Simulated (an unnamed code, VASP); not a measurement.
# Cross-check of WS2 (armchair WS2 ribbon N=8 bare edges) between VASP and the unnamed code

Wanted: the spread between two codes on one cell, functional and k mesh. Of the first pair: The structure shown is the start of the unnamed-code relaxation below; VASP solves that cell, so the two are compared at the walk's first step.

Main program and level: unnamed code; plane waves, with VASP 6.6.1 beside it; PBE.

## 1. Set-up

The cell holds 24 atoms: 8 W and 16 S. Its edges and angles: a = 18.130 Å, b = 10.140 Å, c = 5.508 Å, α = 90.0°, β = 90.0°, γ = 90.0°. Vacuum lies along a and b. The structure's axis is c.

## 2. The unnamed code: relaxation, PBE

The unnamed code runs on its default PAW (the set named soft_2) files.

The two programs are compared at the cell with which this relaxation starts, whose forces are those of its first step.

Contents of input.yaml:

```yaml
crystal:
  lattice:
    - [18.13, 0.0, 0.0]
    - [0.0, 10.14, 0.0]
    - [0.0, 0.0, 5.5079215681]
  atoms:
    - { symbol: W, position: [0.193050193, 0.5, 0.0], spin: 0.3 }
    - { symbol: W, position: [0.368450083, 0.5, 0.0] }
    - { symbol: W, position: [0.543849972, 0.5, 0.0] }
    - { symbol: W, position: [0.719249862, 0.5, 0.0] }
    - { symbol: S, position: [0.193050193, 0.654832347, 0.333333333] }
    - { symbol: S, position: [0.193050193, 0.345167653, 0.333333333] }
    - { symbol: S, position: [0.368450083, 0.654832347, 0.333333333] }
    - { symbol: S, position: [0.368450083, 0.345167653, 0.333333333] }
    - { symbol: S, position: [0.543849972, 0.654832347, 0.333333333] }
    - { symbol: S, position: [0.543849972, 0.345167653, 0.333333333] }
    - { symbol: S, position: [0.719249862, 0.654832347, 0.333333333] }
    - { symbol: S, position: [0.719249862, 0.345167653, 0.333333333] }
    - { symbol: W, position: [0.280750138, 0.5, 0.5] }
    - { symbol: W, position: [0.456150028, 0.5, 0.5] }
    - { symbol: W, position: [0.631549917, 0.5, 0.5] }
    - { symbol: W, position: [0.806949807, 0.5, 0.5], spin: 0.3 }
    - { symbol: S, position: [0.280750138, 0.654832347, 0.833333333] }
    - { symbol: S, position: [0.280750138, 0.345167653, 0.833333333] }
    - { symbol: S, position: [0.456150028, 0.654832347, 0.833333333] }
    - { symbol: S, position: [0.456150028, 0.345167653, 0.833333333] }
    - { symbol: S, position: [0.631549917, 0.654832347, 0.833333333] }
    - { symbol: S, position: [0.631549917, 0.345167653, 0.833333333] }
    - { symbol: S, position: [0.806949807, 0.654832347, 0.833333333] }
    - { symbol: S, position: [0.806949807, 0.345167653, 0.833333333] }
magnetization:
  spin_polarized: true
kpoints:
  mp_grid: { grid: [1, 1, 15] }
scf:
  occupations: { method: fermi_dirac, width: 0.05 }
hamiltonian:
  xc: pbe
relax:
  cell: { fix: [a, b, alpha, beta, gamma] }
  max_steps: 45
  f_tol: 0.03
```

Run with:

```console
$ dft run input.yaml --threads 4 --pin off --max-ram 16384MiB --backend cpu --events-out ev --progress --plain --runs-dir out
```

Numbers of over 12 decimals in the logs are rounded to 6 here.

What it wrote:

```text
Engine: dft, x86_64-unknown-linux-gnu
Pseudopotentials: kind: paw
Pseudopotential: W, paw, valence charge 14, recommended cutoff 420 eV (normal), W.paw
Pseudopotential: S, paw, valence charge 6, recommended cutoff 420 eV (normal), S.paw
Functional definition: PBE
  parameter kappa = 0.804
  parameter beta = 0.066725
  exchange = pbe_x(kappa = kappa, mu = beta*pi^2/3)
  correlation = pbe_c(beta = beta)
Crystal: 24 atoms, lattice volume = 1012.566 Å³
Basis set: ecut = 420 eV, 19807 PW (Γ), exchange–correlation on 250×144×80 points (8 copies of the dense FFT grid, shifted against one another)
Bands: 129, of which v1, the nominal top of the filled ones, is band 104 counted from 1 (103 counted from 0)
Symmetry: 4 space group operations
Space group: Pmc21 (ITA 26), of the structure as read, at distance tolerance 1.0e-4 Å
Magnetic group: BNS 26.66 (UNI 164), of the structure as read, at distance tolerance 1.0e-4 Å
k-points: 8 of 15 (time reversal used)
Non-local potential: W, projectors of the file, l = 0: 3, l = 1: 2, l = 2: 2, l = 3: 1
Non-local potential: S, projectors of the file, l = 0: 2, l = 1: 2, l = 2: 2
PAW form: soft (Blöchl's): semilocal exchange-correlation on the pseudo side does not see the compensation charge
PAW one-centre angular grid: W, 590 points (default); XC on 64 Gauss nodes
PAW one-centre angular grid: S, 110 points (default); XC on 64 Gauss nodes
Initial density: superposition of atomic densities (neutral atoms: chi_scale 0, normalization atom)
Starting moments: Σ|m| = 0.6 μB on 2 of 24 sites
Initial wavefunctions: pseudopotential atomic-orbital guess
Functional: x = pbe(κ = 0.804, μ = 0.219515), c = pbe(β = 0.066725)
SCF iter   1: F=—  HF=-97527.531864 eV  |F-HF|=—  |Δ(HF+E_count)|=         —  Δρ=1.79e-2 (↑1.79e-2 ↓1.73e-2)  dr2=2.27e1  dr2_m=1.13e-2  M=0.023 μB ∫|m|=0.508 μB  β_m=0.30  ethr=3.10e-3  ⟨swp⟩=8.1  Hψ=9543  notcnv=0
Mixer restart at iter 1: flushing history
preconditioner: auto → Resta (q_TF=auto, 2.096 Å⁻¹)  ε∞=3.9  [insulator: Δε(μ)=0.276 eV  Ē_g=8.169 eV  σ=0.050 eV  W_gap=0.88  n_scr=148 (ndim 8)  ℏωp=14.0 eV  f_vac=0.484  D(μ)=0.51/eV (n_scr^D=0)  ε∞_Penn≈3.9  vacuum switching on, ρ_ref=4.8e-3 e/Å³]
spin=Collinear: Resta preconditioning applied to the charge; magnetization (m = ρ↑ − ρ↓) channel mixes plain (no charge-response kernel on spin).
SCF iter   2: F=—  HF=-97523.391516 eV  |F-HF|=—  |Δ(HF+E_count)|=    4.14e0  Δρ=1.06e-2 (↑1.06e-2 ↓1.05e-2)  dr2=6.70e0  dr2_m=5.15e-3  M=0.054 μB ∫|m|=0.483 μB  β_m=0.45  ethr=3.10e-3  ⟨swp⟩=3.0  Hψ=3496  notcnv=0  defer=204
SCF iter   3: F=—  HF=-97521.808337 eV  |F-HF|=—  |Δ(HF+E_count)|=    1.58e0  Δρ=4.34e-3 (↑4.15e-3 ↓4.34e-3)  dr2=7.86e-1  dr2_m=1.20e-3  M=0.109 μB ∫|m|=0.415 μB  β_m=0.59  ethr=3.10e-3  ⟨swp⟩=2.6  Hψ=3238  notcnv=0  defer=210
SCF iter   4: F=—  HF=-97521.923022 eV  |F-HF|=—  |Δ(HF+E_count)|=   1.15e-1  Δρ=1.74e-3 (↑1.74e-3 ↓1.66e-3)  dr2=3.00e-1  dr2_m=4.74e-4  M=0.082 μB ∫|m|=0.349 μB  β_m=0.55  ethr=3.78e-4  ⟨swp⟩=3.0  Hψ=3355  notcnv=0  defer=210
SCF iter   5: F=—  HF=-97521.902476 eV  |F-HF|=—  |Δ(HF+E_count)|=         —  Δρ=9.41e-4 (↑8.69e-4 ↓9.41e-4)  dr2=5.38e-2  dr2_m=1.19e-3  M=0.061 μB ∫|m|=0.236 μB  β_m=0.55  ethr=1.44e-4  ⟨swp⟩=2.4  Hψ=2993  notcnv=0  defer=210
SCF iter   6: F=—  HF=-97521.902123 eV  |F-HF|=—  |Δ(HF+E_count)|=   3.53e-4  Δρ=4.48e-4 (↑4.48e-4 ↓4.05e-4)  dr2=1.19e-2  dr2_m=4.70e-4  M=0.048 μB ∫|m|=0.193 μB  β_m=0.57  ethr=2.59e-5  ⟨swp⟩=2.0  Hψ=3183  notcnv=0  defer=210
SCF iter   7: F=—  HF=-97521.902890 eV  |F-HF|=—  |Δ(HF+E_count)|=   7.67e-4  Δρ=2.90e-4 (↑2.77e-4 ↓2.90e-4)  dr2=4.99e-3  dr2_m=2.67e-4  M=0.043 μB ∫|m|=0.165 μB  β_m=0.64  ethr=5.70e-6  ⟨swp⟩=2.0  Hψ=3051  notcnv=0  defer=210
SCF iter   8: F=—  HF=-97521.903553 eV  |F-HF|=—  |Δ(HF+E_count)|=   6.63e-4  Δρ=1.72e-4 (↑1.50e-4 ↓1.72e-4)  dr2=2.14e-3  dr2_m=1.07e-4  M=0.033 μB ∫|m|=0.124 μB  β_m=0.57  ethr=2.40e-6  ⟨swp⟩=2.0  Hψ=2644  notcnv=0  defer=210
SCF iter   9: F=—  HF=-97521.903524 eV  |F-HF|=—  |Δ(HF+E_count)|=   2.93e-5  Δρ=9.96e-5 (↑9.96e-5 ↓6.51e-5)  dr2=1.84e-4  dr2_m=5.01e-5  M=0.027 μB ∫|m|=0.100 μB  β_m=0.62  ethr=1.03e-6  ⟨swp⟩=2.1  Hψ=2701  notcnv=0  defer=210
SCF iter  10: F=—  HF=-97521.903627 eV  |F-HF|=—  |Δ(HF+E_count)|=   1.03e-4  Δρ=5.69e-5 (↑5.41e-5 ↓5.69e-5)  dr2=3.27e-5  dr2_m=2.56e-5  M=0.021 μB ∫|m|=0.074 μB  β_m=0.81  ethr=8.85e-8  ⟨swp⟩=2.0  Hψ=3713  notcnv=0  defer=210
SCF iter  11: F=—  HF=-97521.903696 eV  |F-HF|=—  |Δ(HF+E_count)|=   6.88e-5  Δρ=5.07e-5 (↑4.57e-5 ↓5.07e-5)  dr2=1.17e-4  dr2_m=1.30e-5  M=0.015 μB ∫|m|=0.054 μB  β_m=0.81  ethr=1.57e-8  ⟨swp⟩=2.8  Hψ=3868  notcnv=0  defer=210
SCF iter  12: F=—  HF=-97521.903716 eV  |F-HF|=—  |Δ(HF+E_count)|=   1.99e-5  Δρ=3.56e-5 (↑3.56e-5 ↓2.01e-5)  dr2=2.00e-5  dr2_m=6.01e-6  M=0.011 μB ∫|m|=0.037 μB  β_m=0.80  ethr=1.57e-8  ⟨swp⟩=2.6  Hψ=3770  notcnv=0  defer=210
[...]
preconditioner: auto → Resta (q_TF=auto, 2.098 Å⁻¹)  ε∞=4.3  [insulator: Δε(μ)=0.454 eV  Ē_g=7.749 eV  σ=0.050 eV  W_gap=0.98  n_scr=148 (ndim 8)  ℏωp=14.0 eV  f_vac=0.504  D(μ)=0.27/eV (n_scr^D=0)  ε∞_Penn≈4.3  vacuum switching on, ρ_ref=4.4e-3 e/Å³]
[...]
SCF 7 converged in 8 iterations: F = -97523.165118 eV  dr2 = 8.95e-11
relax step   7: F+E_penalty+E_count = -97523.16511802 eV  Δ(F+E_penalty+E_count) = +4.093e-4 eV  max|allowed force component| = 2.859e-2 eV/Å  Δτ_max = 0.0000 Å  P = +0.035 GPa  Ω = 1006.660 Å³  fix = [a, b, alpha, beta, gamma]  reactions: a -0.000, b +0.062 GPa  stress off target by 4.45e-2 GPa on what of the cell is left free  SCF on the basis re-selected at this cell (its energy is not comparable with the rows above)  (8 SCF iters)
basis re-selected at this cell: Δ(F+E_penalty+E_count) = +4.093e-4 eV, ΔP = +0.000 GPa vs the last step (what re-selecting the basis moved, of the pressure what is left beyond the Pulay correction that the steps carried, after the strain that the cell walked since its last selection, with what the two solves' SCF thresholds leave and, on support functions, any second-order correction that the steps lacked; it is no m [...]
SCF converged after 8 iterations
Magnetization: -0.0000 μB (104.0000 up, 104.0000 down)
Absolute magnetization: 0.0000 μB (∫|ρ↑−ρ↓|, with the PAW one-centre terms)
Spin contamination: 0.0000 ħ² per cell (⟨S²⟩ above its minimum at these occupations)
Per-site moments (μB) at R_I (Å): [(-2.1758411079963282e-7, 0.941442), (7.751362413329281e-8, 0.997035), (-1.582254296732009e-8, 0.994617), (1.6834050475344829e-7, 0.980146), (2.809032304315674e-8, 0.941442), (2.809032298139576e-8, 0.941442), (-1.2850773639437084e-8, 0.999627), (-1.2850773619004055e-8, 0.999627), (1.657369708384624e-9, 0.994617), (1.6573697901194343e-9, 0.994617), (-2.94234768369106e-9, 0.980146), (- [...]
Free energy (F): -97523.165118 eV
Harris-Foulkes:  -97523.165118 eV  (|F-HF|=1.16e-10)
Internal energy: -97523.160693 eV  (E = F + TS)
E sigma→0 (E₀):  -97523.162906 eV
Entropy (-TS):   -0.004425 eV (-0.184 meV/atom)
Fermi energy:    1.921904 eV
--- Per-component energies (eV) ---
  E_band       = -3459.185445
  E_kinetic    = 5309.719611
  E_local      = -57222.648504  (includes V_loc(G=0)·N_el)
  E_nonlocal   = 461.639258
  E_hartree    = 26187.495159
  E_xc         = -3684.510491
  E_vxc        = -3302.553667  (∫ρ·V_xc dr)
  E_paw        = -78104.864645  (= ΣΔE_a)
  E_vpaw       = -1080.332273  (= ΣTr[D̂ρ^β])
  E_aug_tail   = -0.000465  (compensation charges beyond the density's cutoff)
  E_ewald      = 9530.009384
  E_smearing   = -0.004425  (= −TS)
  E_closure    = -0.000000  (closes the sum)
  Σ components = -97523.165118   (vs F -97523.165118, Δ=0.00e0)
--- Forces (eV/Å), atoms counted from 1 ---
  atom   1  W      0.01325629     0.00000000    -0.02783655
  atom   2  W     -0.02045494     0.00000000    -0.01387898
  atom   3  W     -0.00052057     0.00000000    -0.00396725
  atom   4  W     -0.02858908     0.00000000     0.02572206
  atom   5  S     -0.01411672     0.01919406     0.00742429
  atom   6  S     -0.01411672    -0.01919406     0.00742429
  atom   7  S      0.00755947     0.00034396    -0.00752376
  atom   8  S      0.00755947    -0.00034396    -0.00752376
  atom   9  S     -0.00117101    -0.00089205    -0.00179107
  atom  10  S     -0.00117101     0.00089205    -0.00179107
  atom  11  S      0.00464190    -0.00088412     0.01186989
  atom  12  S      0.00464190     0.00088412     0.01186989
  atom  13  W      0.02858908     0.00000000     0.02572206
  atom  14  W      0.00052057     0.00000000    -0.00396725
  atom  15  W      0.02045494     0.00000000    -0.01387898
  atom  16  W     -0.01325629     0.00000000    -0.02783655
  atom  17  S     -0.00464190    -0.00088412     0.01186989
  atom  18  S     -0.00464190     0.00088412     0.01186989
  atom  19  S      0.00117101    -0.00089205    -0.00179107
  atom  20  S      0.00117101     0.00089205    -0.00179107
  atom  21  S     -0.00755947     0.00034396    -0.00752376
  atom  22  S     -0.00755947    -0.00034396    -0.00752376
  atom  23  S      0.01411672     0.01919406     0.00742429
  atom  24  S      0.01411672    -0.01919406     0.00742429
  max |Σ_I F_I| component: 4.01e-6 eV/Å
--- Stress (GPa, compression-positive) ---
       -0.000015       0.000000       0.000000
        0.000000       0.061502       0.000000
        0.000000       0.000000       0.044505
  P = ⅓ Tr σ = 0.0353 GPa (0.353 kbar)
--- Relaxed structure (6 steps of the walk, 6 accepted, 1 SCFs on fresh bases) ---
  F+E_penalty+E_count = -97523.16511802 eV   max|allowed force component| = 2.859e-2 eV/Å   (the final SCF, on the basis selected at the relaxed cell)
  cell:  # Å, volume = 1006.6596 Å³
    - [18.13, 0.0, 0.0]
    - [0.0, 10.14, 0.0]
    - [0.0, 0.0, 5.475791]
  atoms:
    - { symbol: W, position: [0.206791, 0.5, 0.031575] }
    - { symbol: W, position: [0.367852, 0.5, -0.0082772] }
    - { symbol: W, position: [0.543935, 0.5, 0.00161812] }
    - { symbol: W, position: [0.725851, 0.5, 0.010622] }
    - { symbol: S, position: [0.186374, 0.656960, 0.322550] }
    - { symbol: S, position: [0.186374, 0.343040, 0.322550] }
    - { symbol: S, position: [0.365549, 0.651108, 0.334502] }
    - { symbol: S, position: [0.365549, 0.348892, 0.334502] }
    - { symbol: S, position: [0.543202, 0.655853, 0.334180] }
    - { symbol: S, position: [0.543202, 0.344147, 0.334180] }
    - { symbol: S, position: [0.718264, 0.661330, 0.324332] }
    - { symbol: S, position: [0.718264, 0.338670, 0.324332] }
    - { symbol: W, position: [0.274149, 0.5, 0.510622] }
    - { symbol: W, position: [0.456065, 0.5, 0.501618] }
    - { symbol: W, position: [0.632148, 0.5, 0.491723] }
    - { symbol: W, position: [0.793209, 0.5, 0.531575] }
    - { symbol: S, position: [0.281736, 0.661330, 0.824332] }
    - { symbol: S, position: [0.281736, 0.338670, 0.824332] }
    - { symbol: S, position: [0.456798, 0.655853, 0.834180] }
    - { symbol: S, position: [0.456798, 0.344147, 0.834180] }
    - { symbol: S, position: [0.634451, 0.651108, 0.834502] }
    - { symbol: S, position: [0.634451, 0.348892, 0.834502] }
    - { symbol: S, position: [0.813626, 0.656960, 0.822550] }
    - { symbol: S, position: [0.813626, 0.343040, 0.822550] }
```

Elapsed: 8.4 min, on 4 threads of Intel Xeon Platinum 8488C (Sapphire Rapids), shared host; peak memory 3.4 GiB.

(Part 1 of 3 ends here.)

[Lines on the potential files, build, host, timing and source positions are cut from VASP's logs without a mark.]

[Logs are printed without paths, hosts, clocks, repeated set-up lines and the standing remarks that a program may print on its own settings, such as how far it seeks lower states.]

[Hosts, paths, dates, database ids (printed as entryN), source tags and the programs' standing remarks are cut or masked in the printed files.]

[VASP runs that did not converge can be left out without a line of their own.]
